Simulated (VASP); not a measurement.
VASP runs on SiSe2 (space group Ibam) share one base input (PBE GGA, plane waves, VASP's PBE PAW potentials (set 64)) and change the settings named in each case.

### INCAR
```
! general
SYSTEM   =  SiSe2
PREC     =  Accurate
ENCUT    =  300   ! plane-wave cut-off (eV)
LREAL    =  .FALSE.   ! projection in real space or not
LASPH    =  .TRUE.

! electronic loop
EDIFF    =  1E-6   ! SCF stop (eV)
NELM     =  100
ALGO     =  Normal
LMAXMIX  =  4   ! l cut-off of mixed one-centre charges

! smearing
ISMEAR   =  -1   ! Fermi-Dirac
SIGMA    =  0.02   ! width (eV)

! functional
GGA      =  PE   ! PBE

! ions
ISIF     =  2   ! forces and stress, cell fixed

! output
LWAVE    =  .FALSE.
LCHARG   =  .FALSE.
```

File KPOINTS:
```
Automatic mesh
0
Gamma
3 3 3
0 0 0
```

### POSCAR
```
SiSe2
1
   -3.3516200000     4.7426150000     2.9469800000
    3.3516200000    -4.7426150000     2.9469800000
    3.3516200000     4.7426150000    -2.9469800000
Si Se
2 4
Direct
  0.7500000000   0.7500000000   0.0000000000
  0.2500000000   0.2500000000   0.0000000000
  0.3736400000   0.6892700000   0.0629100000
  0.6263600000   0.3107300000   0.9370900000
  0.1263600000   0.1892700000   0.3156300000
  0.8736400000   0.8107300000   0.6843700000
```

POTCAR, in this order: Si Se (PBE.64 set). Program: vasp_std.

| change | E(σ→0) (eV/atom) | pressure (GPa) |
|---|---|---|
| base run | -4.5856 | 1.55 |
| GGA = PS | -4.8807 | 0.15 |
| GGA_COMPAT = .FALSE., LNONCOLLINEAR = .TRUE., LSORBIT = .TRUE., MAGMOM = 0.0 0.0 0.0 0.0 0.0 0.0 0.0 0.0 0.0 0.0 0.0 0.0 0.0 0.0 0.0 0.0 0.0 0.0, program vasp_ncl | -4.5983 | 1.58 |
| KPOINTS 6×6×6 Γ-centred mesh | -4.5849 | … |

**Question.** Fill in the missing entries.

**Answer.** 
- KPOINTS 6×6×6 Γ-centred mesh, pressure (GPa): 1.57

Energies of different potentials or functionals have different zeros.

Left out are runs that ran out of time, are held back, or changed the cell or the kind of run, fixed moments of cells without a moment, rows past the twelfth, gaps on odd meshes, pressures of charged cells and columns that move by less than the noise.

The structure comes from a computed database's SiSe2 entry; how it stands against other phases isn't given here. The cell was not relaxed at this level.
